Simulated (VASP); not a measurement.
Level of theory: PBE GGA, VASP's PBE PAW potentials (set 64) (plane waves; VASP).

The input files of a VASP run:

File KPOINTS:
```
Automatic
0
G
 9 9 9
```

**INCAR**
```
SYSTEM = CoSi2
PREC = Accurate
ENCUT = 300
EDIFF = 1E-6
NELM = 100
ALGO = Normal
LREAL = .FALSE.
LASPH = .TRUE.
ISMEAR = -1
SIGMA = 0.1
GGA = PE
LMAXMIX = 4
LWAVE = .FALSE.
LCHARG = .FALSE.
ISIF = 2
```

### POSCAR
```
CoSi2
1
    0.0000000000     2.6564200000     2.6564200000
    2.6564200000     0.0000000000     2.6564200000
    2.6564200000     2.6564200000     0.0000000000
Co Si
1 2
Direct
  0.0145830000   0.0025180000  -0.0044570000
  0.7449430000   0.7636580000   0.7461780000
  0.2404730000   0.2338230000   0.2582790000
```

POTCAR, in this order: Co Si (PBE.64 set). Program: vasp_std.

Output

### OUTCAR
```
 ion  position               nearest neighbor table
   1  0.015  0.003  0.996-   3 2.21   2 2.24   3 2.26   2 2.30   2 2.33   2 2.34   3 2.36   3 2.38
  LATTYP: Found a face centered cubic cell.
 ALAT       =     5.3128400000
 Subroutine PRICEL returns:
 Original cell was already a primitive cell.
 Subroutine GETGRP returns: Found  1 space group operations
The static configuration has the point symmetry C_1 .
The dynamic configuration has the point symmetry C_1 .
 Subroutine INISYM returns: Found  1 space group operations
 Subroutine IBZKPT returns following result:
 Found    365 irreducible k-points:

 Following reciprocal coordinates:
            Coordinates               Weight
  0.000000  0.000000  0.000000      1.000000
  0.111111  0.000000  0.000000      2.000000
  0.000000  0.111111  0.000000      2.000000
  0.000000  0.000000  0.111111      2.000000
  0.111111  0.111111  0.111111      2.000000
  0.222222  0.000000  0.000000      2.000000
  0.000000  0.222222  0.000000      2.000000
  0.000000  0.000000  0.222222      2.000000
  0.222222  0.222222  0.222222      2.000000
  0.333333  0.000000  0.000000      2.000000
  0.000000  0.333333  0.000000      2.000000
  0.000000  0.000000  0.333333      2.000000
  0.333333  0.333333  0.333333      2.000000
  0.444444  0.000000  0.000000      2.000000
  0.000000  0.444444  0.000000      2.000000
  0.000000  0.000000  0.444444      2.000000
  0.444444  0.444444  0.444444      2.000000
  0.111111  0.111111  0.000000      2.000000
  0.000000  0.111111  0.111111      2.000000
  0.111111  0.000000  0.111111      2.000000
  0.222222  0.111111  0.000000      2.000000
  0.000000  0.222222  0.111111      2.000000
  0.111111  0.000000  0.222222      2.000000
  0.111111  0.111111 -0.111111      2.000000
  0.222222  0.111111  0.222222      2.000000
...
```

File OSZICAR:
```
       N       E                     dE             d eps       ncg     rms          rms(c)
DAV:   1     0.496987996188E+02    0.49699E+02   -0.49826E+03  9016   0.857E+02
DAV:   2    -0.177831642443E+02   -0.67482E+02   -0.62872E+02  8932   0.210E+02
DAV:   3    -0.205469692287E+02   -0.27638E+01   -0.26763E+01 11328   0.475E+01
DAV:   4    -0.206017776983E+02   -0.54808E-01   -0.54709E-01 10336   0.680E+00
DAV:   5    -0.206032942076E+02   -0.15165E-02   -0.15162E-02 11348   0.112E+00    0.146E+01
DAV:   6    -0.238904604977E+02   -0.32872E+01   -0.38210E+01 10508   0.127E+02    0.170E+01
DAV:   7    -0.192259282669E+02    0.46645E+01   -0.16389E+01 11444   0.995E+01    0.379E+00
DAV:   8    -0.192438553654E+02   -0.17927E-01   -0.98475E-01 10156   0.774E+00    0.190E+00
DAV:   9    -0.192088676103E+02    0.34988E-01   -0.10908E-01 11196   0.672E+00    0.440E-01
DAV:  10    -0.192089624725E+02   -0.94862E-04   -0.57471E-03 10584   0.824E-01    0.711E-02
DAV:  11    -0.192089225018E+02    0.39971E-04   -0.35810E-04 12660   0.346E-01    0.356E-02
DAV:  12    -0.192089392336E+02   -0.16732E-04   -0.47466E-05  9468   0.804E-02    0.161E-02
DAV:  13    -0.192089400480E+02   -0.81445E-06   -0.17396E-06  8732   0.111E-02
   1 F= -.19208940E+02 E0= -.19190348E+02  d E =-.371832E-01
```

OUTCAR:
```
------------------------ aborting loop because EDIFF is reached ----------------------------------------
  FORCE on cell =-STRESS in cart. coord.  units (eV):
  Direction    XX          YY          ZZ          XY          YZ          ZX
  --------------------------------------------------------------------------------------
  Total        1.3592761      1.3211652      1.3616686      0.8910170      0.5841344     -0.1848003
  in kB       58.0895545     56.4608612     58.1918004     38.0781965     24.9633660     -7.8975639
  external PRESSURE =      57.5807387 kB  Pullay stress =       0.0000000 kB
  volume of cell :       37.49
      direct lattice vectors                 reciprocal lattice vectors
     0.000000000  2.656420000  2.656420000    -0.188223248  0.188223248  0.188223248
     2.656420000  0.000000000  2.656420000     0.188223248 -0.188223248  0.188223248
     2.656420000  2.656420000  0.000000000     0.188223248  0.188223248 -0.188223248
 POSITION                                       TOTAL-FORCE (eV/Angst)
 -----------------------------------------------------------------------------------
      2.65127      2.68332      0.04543         0.042146     -0.584442     -0.921814
      4.01076      3.96104      4.00748        -0.360515      0.400859     -0.078472
      1.30723      1.32489      1.25993         0.318369      0.183583      1.000287
 -----------------------------------------------------------------------------------
    total drift:                                0.000005      0.000358     -0.000138
  FREE ENERGIE OF THE ION-ELECTRON SYSTEM (eV)
  ---------------------------------------------------
  free  energy   TOTEN  =       -19.2089400480 eV

  energy  without entropy=      -19.1717568352  energy(sigma->0) =      -19.19034844
```
(Selected blocks of OUTCAR.)

At this cut-off the stress carries a Pulay error, which pulls relaxed volumes low.

The structure comes from a computed database's CoSi2 entry; how it stands against other phases isn't given here. The cell was not relaxed at this level, atoms are displaced from their ideal sites. The run is not spin-polarised, so no magnetic state was tried. The electron count is odd and the run is not spin-polarised, which forces a metal.
